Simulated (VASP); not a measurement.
Calculation: PBE GGA, VASP's PBE PAW potentials (set 64) (plane waves; VASP).

VASP ran on this input.

### INCAR
```
SYSTEM = YbN
PREC = Accurate
ENCUT = 500
EDIFF = 1E-6
NELM = 100
ALGO = Normal
LREAL = .FALSE.
LASPH = .TRUE.
ISMEAR = 0
SIGMA = 0.05
GGA = PE
LMAXMIX = 6
LWAVE = .FALSE.
LCHARG = .FALSE.
ISIF = 2
```

POSCAR:
```
YbN
1
    2.8189210000     0.0000000000     0.0000000000
    0.0000000000     2.8189210000     0.0000000000
    0.0000000000     0.0000000000     2.8189210000
Yb N
1 1
Direct
  0.0000000000   0.0000000000   0.0000000000
  0.5000000000   0.5000000000   0.5000000000
```

### KPOINTS
```
Automatic mesh
0
Gamma
8 8 8
0 0 0
```

POTCAR, in this order: Yb_2 N (PBE.64 set). Program: vasp_std.

What VASP printed:

### OSZICAR
```
       N       E                     dE             d eps       ncg     rms          rms(c)
DAV:   1     0.347257790401E+02    0.34726E+02   -0.66818E+03   796   0.122E+03
DAV:   2    -0.991769119390E+01   -0.44643E+02   -0.42610E+02   812   0.207E+02
DAV:   3    -0.112016421471E+02   -0.12840E+01   -0.12611E+01   810   0.329E+01
DAV:   4    -0.112097783939E+02   -0.81362E-02   -0.81292E-02   826   0.245E+00
DAV:   5    -0.112098126379E+02   -0.34244E-04   -0.34242E-04   824   0.146E-01    0.224E+01
DAV:   6    -0.104399105618E+02    0.76990E+00   -0.31733E+00   752   0.144E+01    0.172E+01
DAV:   7    -0.104722005180E+02   -0.32290E-01   -0.93370E-02   752   0.301E+00    0.845E+00
DAV:   8    -0.104813341017E+02   -0.91336E-02   -0.16643E-02   780   0.126E+00    0.233E-01
DAV:   9    -0.104811444173E+02    0.18968E-03   -0.29443E-03   792   0.411E-01    0.911E-02
DAV:  10    -0.104810941670E+02    0.50250E-04   -0.41537E-04   772   0.181E-01    0.104E-02
DAV:  11    -0.104810949888E+02   -0.82181E-06   -0.92873E-06   744   0.341E-02
   1 F= -.10481095E+02 E0= -.10478860E+02  d E =-.446924E-02
```

**OUTCAR**
```
------------------------ aborting loop because EDIFF is reached ----------------------------------------
  FORCE on cell =-STRESS in cart. coord.  units (eV):
  Direction    XX          YY          ZZ          XY          YZ          ZX
  --------------------------------------------------------------------------------------
  Total        2.2367035      2.2367035      2.2367035      0.0000000      0.0000000     -0.0000000
  in kB      159.9816936    159.9816936    159.9816936      0.0000000      0.0000000     -0.0000000
  external PRESSURE =     159.9816936 kB  Pullay stress =       0.0000000 kB
  volume of cell :       22.40
      direct lattice vectors                 reciprocal lattice vectors
     2.818921000  0.000000000  0.000000000     0.354745663  0.000000000  0.000000000
     0.000000000  2.818921000  0.000000000     0.000000000  0.354745663  0.000000000
     0.000000000  0.000000000  2.818921000     0.000000000  0.000000000  0.354745663
 POSITION                                       TOTAL-FORCE (eV/Angst)
 -----------------------------------------------------------------------------------
      0.00000      0.00000      0.00000         0.000000      0.000000      0.000000
      1.40946      1.40946      1.40946         0.000000      0.000000      0.000000
 -----------------------------------------------------------------------------------
    total drift:                                0.000000      0.000000     -0.000000
  FREE ENERGIE OF THE ION-ELECTRON SYSTEM (eV)
  ---------------------------------------------------
  free  energy   TOTEN  =       -10.4810949888 eV

  energy  without entropy=      -10.4766257502  energy(sigma->0) =      -10.47886037
```
(Selected blocks of OUTCAR.)

The 4f electrons are frozen in the core of the lanthanide potential, so 4f levels, which can set the real gap, and their magnetism are missing. Yb_2 also holds Yb divalent, with a full 4f shell, whereas Yb in YbN is trivalent. The N 2p bands are therefore left one electron short, and the energy and pressure belong to this artificial valence state.

The structure was generated: YbN was put into the CsCl type (Pm-3m), which need not be its known phase. The cell was not relaxed at this level. The run is one of a series of settings (ENCUT = 500 against the base run), some of them coarse on purpose. With this potential the electron count is odd, and the run is not spin-polarised, which forces a metal.
